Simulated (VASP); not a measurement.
# From one sheet to two: SnS monolayer, part 2 of 2

Aim: relax SnS monolayer, place its levels against the vacuum, then find how two sheets stack and bind.

VASP 6.6.1, plane waves and PAW; the level of theory is named at each step.

So far. Step 12 (A rigid stacking): Energy at zero smearing: -37.18156 eV.

### Step 13. A rigid stacking

INCAR

```
SYSTEM = SnS
PREC = Normal
ENCUT = 350
EDIFF = 1E-05
NELM = 120
ISMEAR = 0
SIGMA = 0.03
LREAL = .FALSE.
ALGO = Fast
GGA = PE
IVDW = 12
NBANDS = 28
LORBIT = 11
LWAVE = .FALSE.
LCHARG = .FALSE.
KPAR = 4
IDIPOL = 3
LDIPOL = .TRUE.
DIPOL = 0.5 0.5 0.5
```

POSCAR

```
SnS
1.0
    4.3456146273      0.0000000000      0.0000000000
    0.0000000000      4.0676482876      0.0000000000
    0.0000000000      0.0000000000     25.9711523112
Sn S
4 4
Direct
    0.1064251900      0.0000000000      0.4403184000
    0.6064251900      0.5000000000      0.3272862100
    0.3935748100      0.0000000000      0.6727137900
    0.8935748100      0.5000000000      0.5596816000
    0.5135748100      0.5000000000      0.4260330800
    0.0135748100      0.0000000000      0.3415715200
    0.9864251900      0.5000000000      0.6584284800
    0.4864251900      0.0000000000      0.5739669200
```

KPOINTS

```
Automatic mesh
0
Gamma
7 8 1
0 0 0
```

The projector-augmented-wave data sets are Sn and S (PBE family, release 64).

Started as:

```console
mpirun -np 4 vasp_std
```

It took 17 s on 4 MPI ranks of AMD EPYC 9R45, shared host; peak memory 1.1 GiB; 67 s of CPU time.

Energy at zero smearing: -37.36915 eV.

### Step 14. A rigid stacking

INCAR is that of step 13.

POSCAR

```
SnS
1.0
    4.3456146273      0.0000000000      0.0000000000
    0.0000000000      4.0676482876      0.0000000000
    0.0000000000      0.0000000000     25.9711523112
Sn S
4 4
Direct
    0.1064251900      0.0000000000      0.4403184000
    0.6064251900      0.5000000000      0.3272862100
    0.8935748100      0.5000000000      0.6727137900
    0.3935748100      0.0000000000      0.5596816000
    0.5135748100      0.5000000000      0.4260330800
    0.0135748100      0.0000000000      0.3415715200
    0.4864251900      0.0000000000      0.6584284800
    0.9864251900      0.5000000000      0.5739669200
```

KPOINTS is that of step 13.

Started as:

```console
mpirun -np 4 vasp_std
```

It took 16 s on 4 MPI ranks; peak memory 1.1 GiB.

Energy at zero smearing: -37.29698 eV.

### Step 15. A rigid stacking

INCAR is that of step 14.

POSCAR

```
SnS
1.0
    4.3456146273      0.0000000000      0.0000000000
    0.0000000000      4.0676482876      0.0000000000
    0.0000000000      0.0000000000     25.9711523112
Sn S
4 4
Direct
    0.1064251900      0.0000000000      0.4403184000
    0.6064251900      0.5000000000      0.3272862100
    0.3935748100      0.5000000000      0.6727137900
    0.8935748100      0.0000000000      0.5596816000
    0.5135748100      0.5000000000      0.4260330800
    0.0135748100      0.0000000000      0.3415715200
    0.9864251900      0.0000000000      0.6584284800
    0.4864251900      0.5000000000      0.5739669200
```

KPOINTS is that of step 14.

Started as:

```console
mpirun -np 4 vasp_std
```

Wall time 17 s (4 MPI ranks); peak memory 1.1 GiB.

Energy at zero smearing: -37.09594 eV.

### Step 16. Relaxing the bilayer

The lowest stacking relaxes at the monolayer's lattice.

Edit INCAR of step 15 so:

```diff
@@ -3,3 +3,3 @@
 ENCUT = 350
-EDIFF = 1E-05
+EDIFF = 1E-06
 NELM = 120
@@ -16,2 +16,8 @@
 KPAR = 4
+IBRION = 2
+NSW = 50
+ISIF = 2
+EDIFFG = -0.015
+POTIM = 0.4
+MAXMIX = 40
 IDIPOL = 3
```

POSCAR

```
SnS
1.0
    4.3456146273      0.0000000000      0.0000000000
    0.0000000000      4.0676482876      0.0000000000
    0.0000000000      0.0000000000     25.9711523112
Sn S
4 4
Direct
    0.1064251900      0.0000000000      0.4403184000
    0.6064251900      0.5000000000      0.3272862100
    0.3935748100      0.0000000000      0.6727137900
    0.8935748100      0.5000000000      0.5596816000
    0.5135748100      0.5000000000      0.4260330800
    0.0135748100      0.0000000000      0.3415715200
    0.9864251900      0.5000000000      0.6584284800
    0.4864251900      0.0000000000      0.5739669200
```

KPOINTS is that of step 15.

Started as:

```console
mpirun -np 4 vasp_std
```

The job ended after 3.2 min (4 MPI ranks; peak memory 1.2 GiB; 13 min of CPU time).

Relaxation path (22 of 24):

| step | energy less that of the first step (eV) | largest force (eV/Å) |
| --- | --- | --- |
| 1 | 0.0000 | 0.1553 |
| 2 | -0.0033 | 0.1327 |
| 3 | -0.0088 | 0.0996 |
| 4 | -0.0092 | 0.1279 |
| 5 | -0.0131 | 0.1264 |
| 6 | -0.0237 | 0.1419 |
| 8 | -0.0480 | 0.4151 |
| 9 | -0.0493 | 0.3440 |
| 10 | -0.0516 | 0.3405 |
| 11 | -0.0581 | 0.3285 |
| 12 | -0.0696 | 0.3038 |
| 13 | -0.0857 | 0.2480 |
| 14 | -0.0791 | 0.2487 |
| 15 | -0.0901 | 0.2067 |
| 16 | -0.0970 | 0.1689 |
| 17 | -0.1084 | 0.1128 |
| 19 | -0.1107 | 0.0523 |
| 20 | -0.1110 | 0.0414 |
| 21 | -0.1115 | 0.0364 |
| 22 | -0.1124 | 0.0280 |
| 23 | -0.1124 | 0.0377 |
| 24 | -0.1128 | 0.0143 |

The atoms that moved most (Å):

| atom | dx | dy | dz | length |
| --- | --- | --- | --- | --- |
| S8 | -0.003 | 0.000 | -0.293 | 0.293 |
| S5 | 0.003 | 0.000 | 0.293 | 0.293 |
| Sn2 | 0.006 | 0.000 | 0.276 | 0.276 |
| Sn3 | -0.006 | 0.000 | -0.276 | 0.276 |
| Sn4 | -0.021 | 0.000 | -0.249 | 0.250 |
| Sn1 | 0.021 | 0.000 | 0.249 | 0.250 |
| S7 | -0.003 | 0.000 | -0.228 | 0.228 |
| S6 | 0.003 | 0.000 | 0.228 | 0.228 |

The relaxed structure:

```
Sn S
1.0
     4.34561    0.00000    0.00000
     0.00000    4.06765    0.00000
     0.00000    0.00000   25.97115
Sn S
4 4
Direct
  0.11129 0.00000 0.44991
  0.60784 0.50000 0.33791
  0.39216 0.00000 0.66209
  0.88871 0.50000 0.55009
  0.51419 0.50000 0.43731
  0.01417 0.00000 0.35033
  0.98583 0.50000 0.64967
  0.48581 0.00000 0.56269
```

This step gave:

```yaml
electronic_cycles: 248
free_energy_toten: -37.48 eV
fermi_energy: -0.5911 eV
gap_on_the_k_mesh: 1.258 eV
least_direct_gap_on_the_k_mesh: 1.439 eV
```

The run ended after 24 ionic steps, 0.113 eV below its first step, once the forces on the free atoms met EDIFFG = -0.015.

### Step 17. Levels and bands of the bilayer

The same static run as for one sheet shows what the neighbour does to the levels.

Edit INCAR of step 16 so:

```diff
@@ -16,8 +16,2 @@
 KPAR = 4
-IBRION = 2
-NSW = 50
-ISIF = 2
-EDIFFG = -0.015
-POTIM = 0.4
-MAXMIX = 40
 IDIPOL = 3
@@ -25 +19,4 @@
 DIPOL = 0.5 0.5 0.5
+LVHAR = .TRUE.
+LVACPOTAV = .TRUE.
+NEDOS = 1500
```

POSCAR

```
SnS
1.0
    4.3456146273      0.0000000000      0.0000000000
    0.0000000000      4.0676482876      0.0000000000
    0.0000000000      0.0000000000     25.9711523112
Sn S
4 4
Direct
    0.1112926751      0.0000000000      0.4499114275
    0.6078419193      0.5000000000      0.3379108208
    0.3921580807      0.0000000000      0.6620891792
    0.8887073249      0.5000000000      0.5500885725
    0.5141926396      0.5000000000      0.4373093849
    0.0141742110      0.0000000000      0.3503320470
    0.9858257890      0.5000000000      0.6496679530
    0.4858073604      0.0000000000      0.5626906151
```

KPOINTS is that of step 16.

KPOINTS_OPT

```
Line mode
14
Line-mode
Reciprocal
  0.00000000   0.00000000   0.00000000 GAMMA
 -0.50000000   0.00000000   0.00000000 X

 -0.50000000   0.00000000   0.00000000 X
 -0.50000000  -0.50000000   0.00000000 S

 -0.50000000  -0.50000000   0.00000000 S
  0.00000000  -0.50000000   0.00000000 Y

  0.00000000  -0.50000000   0.00000000 Y
  0.00000000   0.00000000   0.00000000 GAMMA

  0.00000000   0.00000000   0.00000000 GAMMA
 -0.50000000  -0.50000000   0.00000000 S
```

Started as:

```console
mpirun -np 4 vasp_std
```

Run time: 43 s. Hardware: 4 MPI ranks; peak memory 1.4 GiB.

Numbers from this step:

* electronic cycles: 24
* Fermi energy: -0.6005 eV
* least gap on mesh and path: 1.191 eV
* least direct gap on mesh and path: 1.440 eV
* vacuum levels: 3.801, 3.801 eV
* ionisation potentials of the upper and lower face: 4.492, 4.492 eV
* electron affinities of the upper and lower face: 3.301, 3.301 eV

Electronic bands along the path, in eV, zero at the valence-band top; v1 is the highest filled band, c1 the lowest empty one:

| point | v4 | v3 | v2 | v1 | c1 | c2 | c3 | c4 |
| --- | --- | --- | --- | --- | --- | --- | --- | --- |
| Γ | -1.81 | -1.70 | -0.49 | -0.34 | 1.41 | 2.67 | 2.94 | 3.06 |
| 0.46 of the way | -1.05 | -1.01 | -0.62 | -0.50 | 1.79 | 2.06 | 2.51 | 2.87 |
| X | -0.80 | -0.52 | -0.47 | 0.00 | 1.50 | 1.68 | 1.81 | 2.02 |
| 0.46 of the way | -1.41 | -1.19 | -1.01 | -0.85 | 2.16 | 2.20 | 2.99 | 3.03 |
| S | -1.82 | -1.82 | -1.31 | -1.31 | 3.11 | 3.11 | 3.15 | 3.15 |
| 0.46 of the way | -1.75 | -1.75 | -1.06 | -1.06 | 2.17 | 2.17 | 3.14 | 3.14 |
| Y | -0.98 | -0.98 | -0.68 | -0.68 | 1.61 | 1.61 | 1.82 | 1.82 |
| 0.46 of the way | -1.34 | -0.97 | -0.59 | -0.33 | 1.51 | 1.91 | 2.45 | 2.80 |
| Γ | -1.81 | -1.70 | -0.49 | -0.34 | 1.41 | 2.67 | 2.94 | 3.06 |
| 0.46 of the way | -1.21 | -1.03 | -0.63 | -0.39 | 1.82 | 2.11 | 2.48 | 2.59 |
| S | -1.82 | -1.82 | -1.31 | -1.31 | 3.11 | 3.11 | 3.15 | 3.15 |

Of the projections kept (Sn, S), the largest for each band there; the rest of the weight can lie on other orbitals:

| point | v4 | v3 | v2 | v1 | c1 | c2 | c3 | c4 |
| --- | --- | --- | --- | --- | --- | --- | --- | --- |
| Γ | S 0.78 | S 0.61 | S 0.66 | S 0.65 | Sn 0.93 | Sn 0.75 | Sn 0.79 | Sn 0.83 |
| X | S 0.53 | Sn 0.57 | S 0.52 | Sn 0.60 | Sn 0.79 | Sn 0.74 | Sn 0.69 | Sn 0.66 |
| S | Sn 0.50 | Sn 0.50 | S 0.58 | S 0.58 | Sn 0.79 | Sn 0.79 | Sn 0.72 | Sn 0.72 |
| Y | Sn 0.65 | Sn 0.65 | Sn 0.60 | Sn 0.60 | Sn 0.75 | Sn 0.75 | Sn 0.65 | Sn 0.65 |
| Γ | S 0.78 | S 0.61 | S 0.66 | S 0.65 | Sn 0.93 | Sn 0.75 | Sn 0.79 | Sn 0.83 |
| S | Sn 0.50 | Sn 0.50 | S 0.58 | S 0.58 | Sn 0.79 | Sn 0.79 | Sn 0.72 | Sn 0.72 |

The planar average of the electrostatic potential oscillates, so the rows of the table below give means over windows of 1 Å about each position, cut where the curve ends. Its maxima inside the range that stand out by 2 % of the span (Å: eV): 10.3: 2.20, 13.0: 2.38, 15.7: 2.20. Its minima: 9.0: -12.6, 11.5: -12.6, 14.5: -12.6, 17.0: -12.6.

Zero at the Fermi level. The planar average of the electrostatic potential by height; means over each step:

| height (Å) | planar average of the electrostatic potential (eV) |
| --- | --- |
| 0 | 4.40 |
| 1 | 4.40 |
| 2 | 4.40 |
| 3 | 4.40 |
| 4 | 4.40 |
| 5 | 4.40 |
| 6 | 4.38 |
| 7 | 4.01 |
| 8 | -0.998 |
| 9 | -10.6 |
| 10 | -0.156 |
| 11 | -7.07 |
| 12 | -6.61 |
| 13 | 1.21 |
| 14 | -6.95 |
| 15 | -6.67 |
| 16 | -0.422 |
| 17 | -10.5 |
| 18 | -0.707 |
| 19 | 4.04 |
| 20 | 4.38 |
| 21 | 4.40 |
| 22 | 4.40 |
| 23 | 4.40 |
| 24 | 4.40 |
| 25 | 4.40 |

Density of states in the PAW spheres, an atom over height of the layer and energy from the Fermi level.

Values in states/eV, 22 rows by 8 columns, each cell a mean:
```
0.00 0.00 0.00 0.00 0.00 0.00 0.00 0.00
0.01 0.01 0.01 0.02 0.02 0.01 0.01 0.01
0.13 0.23 0.27 0.33 0.33 0.27 0.23 0.13
0.63 0.67 0.49 0.44 0.44 0.49 0.67 0.63
0.44 0.49 0.44 0.46 0.46 0.44 0.49 0.44
0.27 0.32 0.28 0.27 0.27 0.28 0.32 0.27
0.36 0.78 0.79 0.29 0.29 0.79 0.78 0.36
0.38 0.66 0.81 0.29 0.29 0.81 0.66 0.38
0.35 0.61 0.56 0.29 0.29 0.56 0.61 0.35
0.36 0.63 0.53 0.38 0.38 0.53 0.63 0.36
0.34 0.49 0.54 0.39 0.39 0.54 0.49 0.34
0.20 0.27 0.31 0.26 0.26 0.31 0.27 0.20
0.21 0.26 0.30 0.30 0.30 0.30 0.26 0.21
0.11 0.09 0.14 0.14 0.14 0.14 0.09 0.11
0.10 0.05 0.05 0.10 0.10 0.05 0.05 0.10
0.12 0.05 0.05 0.09 0.09 0.05 0.05 0.12
0.16 0.08 0.08 0.19 0.19 0.08 0.08 0.16
0.37 0.15 0.15 0.45 0.45 0.15 0.15 0.37
1.03 0.22 0.21 0.57 0.57 0.21 0.22 1.03
0.74 0.16 0.16 0.60 0.60 0.16 0.16 0.74
0.31 0.07 0.13 0.65 0.65 0.13 0.07 0.31
0.06 0.02 0.04 0.25 0.25 0.04 0.02 0.06
```
Columns: height of the layer (Å) from 8.8 to 17.2 (not evenly spaced); rows upwards: energy from the Fermi level (eV) from -7.9 to 0.5.

The map of layer states is cut here 0.5 eV above the Fermi level, so it leaves out the states above that.

The vacuum level lies 4.49 eV above the highest filled level at the upper face; both faces agree, as the slab has next to no dipole.

The program found no field-free point at its default tolerance, but its printed level agrees with the flat part of the planar average.

### Step 18. Putting the energies together

This step: monolayer and bilayer, PBE + D3(BJ); plane waves and PAW (VASP 6.6.1).

This step runs nothing: it gathers the runs above.

Numbers from this step:

* polarisability per area of the slab or monolayer: 0.4307 Å
* gap with spin orbit: 1.582 eV
* binding energy: -34.25 meV/Å²
* interlayer gap: 2.602 Å
* bilayer gap: 1.191 eV
* bilayer level below vacuum: 4.492 eV
* lattice a: 4.346 Å
* lattice b: 4.068 Å
* thickness: 2.936 Å
* monolayer gap: 1.656 eV
* ionisation potential at the upper face: 4.718 eV

VASP counts both for electrons: a positive EFIELD is a field along -c, and a positive dipole, in electrons times A, points along -c. Field, by row:

| EFIELD (eV/Å) | dipole along z of the monolayer (e Å) | energy change of the monolayer (eV) |
| --- | --- | --- |
| -0.1 | -0.05287 | -0.002645 |
| 0 | 0 | 0 |
| 0.1 | 0.05287 | -0.002645 |

Rigid sheets, 3.1 Å apart. Stackings, by row:

| stacking | energy above the lowest (meV/Å²) |
| --- | --- |
| turned by 180 degrees, shift 0.50 0.00 | 0 |
| same orientation, shift 0.00 0.50 | 0.6311 |
| same orientation, shift 0.50 0.00 | 2.546 |
| turned by 180 degrees, shift 0.00 0.50 | 4.082 |
| same orientation, shift 0.00 0.00 | 7.779 |
| turned by 180 degrees, shift 0.00 0.00 | 10.61 |
| turned by 180 degrees, shift 0.50 0.50 | 15.46 |
| same orientation, shift 0.50 0.50 | 22.68 |

The polarisability is the slope of the dipole against the field, as a volume for each unit of area.

### Step 19. Summary of results

| Item | Value |
| --- | --- |
| lattice a | 4.35 Å |
| monolayer gap | 1.66 eV |
| gap with spin orbit | 1.58 eV |
| binding energy | -34.3 meV/Å² |
| interlayer gap | 2.60 Å |
| bilayer gap | 1.19 eV |
| polarisability per area of the slab or monolayer | 0.431 Å |

The monolayer relaxes to a = 4.346 Å and b = 4.068 Å and has a gap of 1.66 eV (1.58 eV with spin-orbit coupling). The ionisation potential is 4.72 eV at both faces. Of 8 rigid stackings the lowest has the upper sheet turned by 180 degrees and shifted by (0.50, 0.00) in cell vectors, and the highest lies 22.7 meV/Å² above it. Relaxed, the sheets lie 2.60 Å apart and bind by 34.3 meV/Å². The next stacking lies close, and only the lowest was relaxed, so the order could change. The second sheet narrows the gap, to 1.19 eV. All runs are without spin polarisation. The bilayer keeps the monolayer's lattice, and only high-symmetry stackings were tried. Semilocal gaps are too small. Levels against the vacuum, binding and the bilayer's gap are without spin-orbit coupling.

[Lines on the potential files, build, host, timing and source positions are cut from VASP's logs without a mark.]

[Logs are printed without paths, hosts, clocks, repeated set-up lines and the standing remarks that a program may print on its own settings, such as how far it seeks lower states.]

[Hosts, paths, dates, database ids (printed as entryN), source tags and the programs' standing remarks are cut or masked in the printed files.]

[Runs that stopped without an error message from VASP are left out.]

[In band tables of VASP the shares of atoms and orbitals are scaled to a sum of 1 inside the atoms' spheres.]
